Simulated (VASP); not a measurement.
Computed with PBE GGA with D3 dispersion (Becke-Johnson damping), VASP's PBE PAW potentials (set 64) (plane waves; VASP).

VASP input:

File KPOINTS_OPT:
```
k-points along high-symmetry lines
15
Line-mode
Reciprocal
  0.000000   0.000000   0.000000 ! GAMMA
  0.500000   0.000000   0.000000 ! M

  0.500000   0.000000   0.000000 ! M
  0.333333   0.333333   0.000000 ! K

  0.333333   0.333333   0.000000 ! K
  0.000000   0.000000   0.000000 ! GAMMA
```

File KPOINTS:
```
K-points
0
G
18 18 1
0 0 0
```

### INCAR
```
ISIF = 2
SYSTEM = PtTe2 monolayer
LVHAR = .TRUE.
LWAVE = .FALSE.
EDIFF = 1E-6   # SCF stop (eV)
DIPOL = 0.5 0.5 0.5
LREAL = .FALSE.   # projection in real space or not
ISYM = 0
ISMEAR = 0   # Gaussian
NELM = 100
EFIELD = 0.2
LDIPOL = .TRUE.
IDIPOL = 3
ENCUT = 400   # plane-wave cut-off (eV)
ALGO = Normal   # blocked Davidson
PREC = Accurate
LCHARG = .FALSE.
GGA = PE
LASPH = .TRUE.   # aspherical one-centre terms
IVDW = 12   # D3, Becke-Johnson
LORBIT = 11   # lm-projected
LMAXMIX = 6   # l cut-off of mixed one-centre charges
SIGMA = 0.05   # width (eV)
```

### POSCAR
```
PtTe2 monolayer
38.3364980
  0.1036958306   0.0000000000   0.0000000000
 -0.0518479153   0.0898032140   0.0000000000
  0.0000000000   0.0000000000   0.5000000032
Te Pt
2 1
Cart
  0.0518479671   0.0299343747   0.2133225657
 -0.0000000518   0.0598688392   0.2866774375
  0.0000000000   0.0000000000   0.2500000016
```

POTCAR, in this order: Te Pt (PBE.64 set). Program: vasp_std.

The resulting files:

File OSZICAR:
```
       N       E                     dE             d eps       ncg     rms          rms(c)
DAV:   1     0.141002473979E+03    0.14100E+03   -0.63845E+03  4920   0.868E+02
DAV:   2     0.170061602108E+00   -0.14083E+03   -0.13537E+03  7568   0.166E+02
DAV:   3    -0.137709378700E+02   -0.13941E+02   -0.13709E+02  6566   0.618E+01
DAV:   4    -0.140518638574E+02   -0.28093E+00   -0.28059E+00  7198   0.101E+01
DAV:   5    -0.140562777984E+02   -0.44139E-02   -0.44138E-02  7904   0.122E+00    0.119E+01
DAV:   6    -0.136429089697E+02    0.41337E+00   -0.33964E+00  6117   0.170E+01    0.700E+00
DAV:   7    -0.135552720735E+02    0.87637E-01   -0.14285E+00  5431   0.987E+00    0.308E+00
DAV:   8    -0.134877790704E+02    0.67493E-01   -0.24561E-01  5956   0.413E+00    0.740E-01
DAV:   9    -0.134865724256E+02    0.12066E-02   -0.41242E-02  5991   0.167E+00    0.395E-01
DAV:  10    -0.134864788238E+02    0.93602E-04   -0.46165E-03  6922   0.418E-01    0.217E-01
DAV:  11    -0.134864024054E+02    0.76418E-04   -0.12747E-03  6381   0.261E-01    0.814E-02
DAV:  12    -0.134863938541E+02    0.85513E-05   -0.13231E-04  6894   0.678E-02    0.289E-02
DAV:  13    -0.134863936377E+02    0.21638E-06   -0.49504E-05  6885   0.423E-02    0.136E-02
DAV:  14    -0.134864083499E+02   -0.14712E-04   -0.19198E-05  6383   0.227E-02    0.679E-03
DAV:  15    -0.134864407778E+02   -0.32428E-04   -0.16870E-05  6208   0.196E-02    0.664E-03
DAV:  16    -0.134864626713E+02   -0.21893E-04   -0.43259E-06  5516   0.952E-03    0.262E-03
DAV:  17    -0.134864760074E+02   -0.13336E-04   -0.37747E-06  4663   0.633E-03    0.222E-03
DAV:  18    -0.134864876141E+02   -0.11607E-04   -0.16103E-06  4484   0.662E-03    0.192E-03
DAV:  19    -0.134864927762E+02   -0.51621E-05   -0.16905E-07  4952   0.213E-03    0.100E-03
DAV:  20    -0.134864974815E+02   -0.47053E-05   -0.35929E-07  4896   0.225E-03    0.501E-04
DAV:  21    -0.134864996833E+02   -0.22018E-05   -0.10067E-07  5036   0.123E-03    0.401E-04
DAV:  22    -0.134865005276E+02   -0.84425E-06   -0.16962E-08  4441   0.737E-04
   1 F= -.14524399E+02 E0= -.14524399E+02  d E =-.333478E-11
       N       E                     dE             ncg
```

OUTCAR:
```
------------------------ aborting loop because EDIFF is reached ----------------------------------------
 Edisp (eV)   -1.03790
  FORCE on cell =-STRESS in cart. coord.  units (eV):
  Direction    XX          YY          ZZ          XY          YZ          ZX
  --------------------------------------------------------------------------------------
  Total      -0.10827    -0.10829    -0.05765    -0.00002    -0.00002     0.00004
  in kB      -0.66123    -0.66134    -0.35206    -0.00013    -0.00014     0.00027
  external pressure =       -0.56 kB  Pullay stress =        0.00 kB
  volume of cell :      262.34
      direct lattice vectors                 reciprocal lattice vectors
     3.975335002  0.000000000  0.000000000     0.251551127  0.145233126  0.000000000
    -1.987667501  3.442740732  0.000000000     0.000000000  0.290466253  0.000000000
     0.000000000  0.000000000 19.168249124     0.000000000  0.000000000  0.052169606
  FREE ENERGIE OF THE ION-ELECTRON SYSTEM (eV)
  ---------------------------------------------------
  free  energy   TOTEN  =       -14.5243990498 eV

  energy  without entropy=      -14.5243990498  energy(sigma->0) =      -14.52439905

 total charge

# of ion       s       p       d       tot
------------------------------------------
    1        1.387   1.899   0.053   3.339
    2        1.384   1.906   0.053   3.343
    3        0.674   0.665   8.045   9.384
--------------------------------------------------
tot          3.445   4.470   8.151  16.066
```
(Selected blocks of OUTCAR.)

**OUTCAR**
```
 val. band max:       -1.0569286832   @ k =   0.0000   0.0000   0.0000

 cond. band min:      -0.3750808379   @ k =  -0.2222   0.4444   0.0000


 Fermi energy:        -0.8460097422

 k-point     1 :       0.0000    0.0000    0.0000
  band No.  band energies     occupation
      1     -14.0156      2.00000
      2     -12.0532      2.00000
      3      -6.2850      2.00000
      4      -6.2032      2.00000
      5      -6.2032      2.00000
      6      -4.4829      2.00000
      7      -4.4829      2.00000
      8      -3.0877      2.00000
      9      -1.8495      2.00000
     10      -1.0569      2.00000
     11      -1.0569      2.00000
     12       1.2940      0.00000
     13       1.2940      0.00000
     14       2.4538      0.00000
     15       3.0526      0.00000

 k-point     2 :       0.0556    0.0000    0.0000
  band No.  band energies     occupation
      1     -13.9814      2.00000
      2     -12.0509      2.00000
      3      -6.2556      2.00000
      4      -6.2141      2.00000
      5      -6.1866      2.00000
      6      -4.5107      2.00000
      7      -4.4988      2.00000
      8      -3.1455      2.00000
      9      -1.7944      2.00000
     10      -1.1887      2.00000
     11      -1.0837      2.00000
     12       1.0150      0.00000
     13       1.2357      0.00000
     14       2.5236      0.00000
     15       3.2159      0.00000

 k-point     3 :       0.0000    0.0556    0.0000
  band No.  band energies     occupation
      1     -13.9814      2.00000
      2     -12.0509      2.00000
      3      -6.2556      2.00000
      4      -6.2141      2.00000
      5      -6.1866      2.00000
      6      -4.5107      2.00000
      7      -4.4988      2.00000
      8      -3.1455      2.00000
      9      -1.7944      2.00000
     10      -1.1887      2.00000
     11      -1.0837      2.00000
     12       1.0150      0.00000
     13       1.2357      0.00000
     14       2.5236      0.00000
     15       3.2159      0.00000
...
```

The cell holds a wide vacuum, so values per volume refer to the whole cell. The sign of EFIELD follows VASP, where electrons move along the field's direction. Unless said otherwise, spin-orbit coupling is left out, though it shifts the bands of the heavy elements here.

The cell is a sheet with vacuum, built from a generated structure.
